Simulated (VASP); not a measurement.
Given:

```xyz
2
Lattice="1.7840 -3.0655 0.0000 1.7840 3.0655 0.0000 0.0000 0.0000 5.8312" Properties=species:S:1:pos:R:3 pbc="T T T"
Gd     1.7840     1.0218     1.4578
Gd     1.8745    -1.0218     4.3734
```

Method: PBE GGA, VASP's PBE PAW potentials (set 64) (plane waves; VASP 6.6.1). Settings: 400 eV cut-off, 11×11×6 Γ-centred mesh, first-order Methfessel-Paxton smearing of 0.10 eV, potentials Gd_3.

The 4f electrons are frozen in the core of the lanthanide potential, so 4f levels, which can set the real gap, and their magnetism are missing.

Give the force on each atom (eV/Å).

```
atom      Fx      Fy     Fz
----  ------  ------  -----
Gd1    0.066   0.012  0.000
Gd2   -0.066  -0.012  0.000
```

Give the stress tensor in GPa (positive for a compressed cell).

```
 1.50  -0.28   0.00
-0.28   1.97   0.00
 0.00   0.00  -0.15
```
The pressure is its mean diagonal, 1.11 GPa.

The compound is Gd in the hcp structure. The cell was not relaxed at this level, atoms are displaced from their ideal sites.
